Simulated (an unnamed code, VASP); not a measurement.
## CuF: VASP beside the unnamed code

The input INCAR:

```
ALGO = Normal ; EDIFF = 1E-7
ENCUT = 520 ; GGA = PE
ISIF = 2 ; ISMEAR = -1
LASPH = True ; LCHARG = False
LREAL = False ; LWAVE = False
NBANDS = 16 ; NELM = 100
PREC = Accurate ; SIGMA = 0.05
```

KPOINTS

```
k-points
0
Gamma
  11 11 8
```

File POSCAR:

```
CuF
1.0
    2.4710065500      0.0000000000      0.0000000000
    0.0000000000      2.4710065500      0.0000000000
    0.0000000000      0.0000000000      3.4165013900
Cu F
1 1
Direct
    0.0000000000      0.0000000000      0.0000000000
    0.5000000000      0.5000000000      0.5000000000
```

File input.yaml:

```yaml
crystal:
  lattice:
    - [2.47100655, 0.0, 0.0]
    - [0.0, 2.47100655, 0.0]
    - [0.0, 0.0, 3.41650139]
  atoms:
    - { symbol: Cu, position: [0.0, 0.0, 0.0] }
    - { symbol: F, position: [0.5, 0.5, 0.5] }
hamiltonian:
  xc: pbe
  pseudopotentials: { kind: paw }
kpoints:
  mp_grid: { grid: [11, 11, 8] }
scf:
  occupations: { method: fermi_dirac, width: 0.05 }
output:
  forces: true
  stress: true
  eigenvalues: true
```

The cell was built by a generator and needn't be a form met in nature.

Alike in both runs: task single point; functional PBE; k mesh 11 × 11 × 8; occupations fermi-dirac, width 0.05 eV; no spin polarisation.

|  | VASP | unnamed code |
| --- | --- | --- |
| version | VASP 6.6.1 | unnamed code |
| potentials or method | VASP PAW PBE potentials, release 64 (Cu, F) | unnamed-code PAW |
| plane-wave cutoff (eV) | 520 | 420 |
| valence electrons in the cell | 18 | 26 |

VASP gave:

```
gap on the k mesh at the Fermi level (eV)       : none
pressure (GPa)                                  : 4.3
largest component of the traceless stress (GPa) : 15.49
```

Problem. What did the unnamed code give for the same quantities?

Solution. gap on the k mesh at the Fermi level (eV): none; pressure (GPa): 4.4; largest component of the traceless stress (GPa): 15.30.

A gap of «none» marks a metal or a gap that the smearing closes. The two sets of potentials don't hold the same shells in valence.

Caveats: the run has no spin polarisation; semilocal functionals often make such compounds metallic where correlation or magnetic order opens a gap, which also shifts bond lengths; the pressure holds a Pulay correction of +0.7 GPa for the finite cutoff (unnamed code). With open d or f shells a metallic result of PBE can be an artefact of self-interaction; +U or a hybrid may open a gap.

Time and hardware:

- unnamed code: 1.4 s of wall time on 1 thread of an Intel Xeon at 2.3 GHz, started by `dft run input.yaml --threads 1 --pin off --max-ram 3584MiB --backend cpu --events-out ev --progress --plain --runs-dir out`.

Each time is that of a single run on a shared host, so it is rough. A time includes anything else that the run computed. The unnamed code was a development build. These times show the scale of the cost.
